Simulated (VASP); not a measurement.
Here is the system:

```
CELL_PARAMETERS angstrom
      3.24143     0.00000     0.00000
      0.00000     6.83302     0.00000
      0.00000     0.00000    25.53964
ATOMIC_POSITIONS crystal
  O  0.00000 0.50000 0.31459
  O  0.00000 0.00000 0.44836
  O  0.50000 0.80700 0.36623
  O  0.50000 0.19300 0.36623
  O  0.00000 0.50000 0.41786
  O  0.00000 0.50000 0.58214
  O  0.50000 0.30700 0.50000
  O  0.50000 0.69300 0.50000
  O  0.00000 0.00000 0.55164
  O  0.50000 0.80700 0.63377
  O  0.50000 0.19300 0.63377
  O  0.00000 0.50000 0.68541
  Sn 0.00000 0.00000 0.36623
  Sn 0.50000 0.50000 0.36623
  Sn 0.00000 0.50000 0.50000
  Sn 0.50000 0.00000 0.50000
  Sn 0.00000 0.00000 0.63377
  Sn 0.50000 0.50000 0.63377
```

Calculation: PBE GGA, VASP's PBE PAW potentials (set 64) (plane waves; VASP). Settings: PREC = Normal, LREAL = Auto, EDIFF = 1E-5, 450 eV cut-off, 6×3×1 Γ-centred mesh, Gaussian smearing of 0.050 eV, potentials O Sn_d.

Q: The ions are relaxed. Give the cell that the relaxation ends in.

A: 
```
CELL_PARAMETERS angstrom
      3.24143     0.00000     0.00000
      0.00000     6.83302     0.00000
      0.00000     0.00000    25.53964
ATOMIC_POSITIONS crystal
  O  0.00000 0.50000 0.31394
  O  0.00000 0.00000 0.44827
  O  0.50000 0.81505 0.35876
  O  0.50000 0.18495 0.35876
  O  0.00000 0.50000 0.41810
  O  0.00000 0.50000 0.58190
  O  0.50000 0.30180 0.50000
  O  0.50000 0.69820 0.50000
  O  0.00000 0.00000 0.55173
  O  0.50000 0.81505 0.64124
  O  0.50000 0.18495 0.64124
  O  0.00000 0.50000 0.68606
  Sn 0.00000 0.00000 0.36898
  Sn 0.50000 0.50000 0.36059
  Sn 0.00000 0.50000 0.50000
  Sn 0.50000 0.00000 0.50000
  Sn 0.00000 0.00000 0.63102
  Sn 0.50000 0.50000 0.63941
```

Q: How much energy does the relaxation gain?

A: The energy (σ→0) changes by -48.4 meV/atom, in 14 ionic steps.

The cell is a thin slab with vacuum, built from SnO2 (rutile): (110) face.
